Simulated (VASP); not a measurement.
VASP runs on KZnF₃ (space group Pm-3m) share one base input (PBE GGA, plane waves, VASP's PBE PAW potentials (set 64)) and change the settings named in each case.

KPOINTS:
```
Automatic mesh
0
Gamma
4 4 4
0 0 0
```

**INCAR**
```
SYSTEM = KZnF3
PREC = Accurate
ENCUT = 400
EDIFF = 1E-6
NELM = 100
ALGO = Normal
LREAL = .FALSE.
LASPH = .TRUE.
ISMEAR = -1
SIGMA = 0.01
GGA = PE
LMAXMIX = 4
LWAVE = .FALSE.
LCHARG = .FALSE.
ISIF = 2
```

### POSCAR
```
KZnF3
1
    3.9937050000     0.0000000000     0.0000000000
    0.0000000000     3.9937050000     0.0000000000
    0.0000000000     0.0000000000     3.9937050000
K Zn F
1 1 3
Direct
  0.0000000000   0.0000000000   0.0000000000
  0.5000000000   0.5000000000   0.5000000000
  0.5000000000   0.0000000000   0.5000000000
  0.0000000000   0.5000000000   0.5000000000
  0.5000000000   0.5000000000   0.0000000000
```

POTCAR, in this order: K_sv Zn F (PBE.64 set). Program: vasp_std.

| change | E(σ→0) (eV/atom) | pressure (GPa) | gap on the mesh (eV) |
|---|---|---|---|
| base run | -4.0414 | 0.82 | 3.91 |
| GGA removed, POTCAR K_sv Zn F (LDA.64 set) | -4.6336 | (withheld) | (withheld) |
| KPOINTS 6×6×6 Γ-centred mesh | -4.0409 | 0.80 | 3.91 |
| LDAU = .TRUE., LDAUJ = 0 0 0, LDAUL = -1 2 -1, LDAUTYPE = 2, LDAUU = 0 5.0 0 | -4.0654 | (withheld) | (withheld) |

Question: What belongs in the gaps?

Answer: 
- GGA removed, POTCAR K_sv Zn F (LDA.64 set), pressure (GPa): -9.16
- GGA removed, POTCAR K_sv Zn F (LDA.64 set), gap on the mesh (eV): 3.71
- LDAU = .TRUE., LDAUJ = 0 0 0, LDAUL = -1 2 -1, LDAUTYPE = 2, LDAUU = 0 5.0 0, pressure (GPa): -3.51
- LDAU = .TRUE., LDAUJ = 0 0 0, LDAUL = -1 2 -1, LDAUTYPE = 2, LDAUU = 0 5.0 0, gap on the mesh (eV): 4.95

Energies of different potentials or functionals have different zeros.  At 400 eV the pressures carry a negative Pulay error as large as the values themselves, so their shifts between rows mean more than their sizes or signs.

Left out are runs that ran out of time, are held back, or changed the cell or the kind of run, fixed moments of cells without a moment, rows past the twelfth, gaps on odd meshes, pressures of charged cells and columns that move by less than the noise.

The structure is a typed KZnF3 crystal (Pm-3m). The cell was not relaxed at this level, its lattice was scaled by up to 2.5 %.
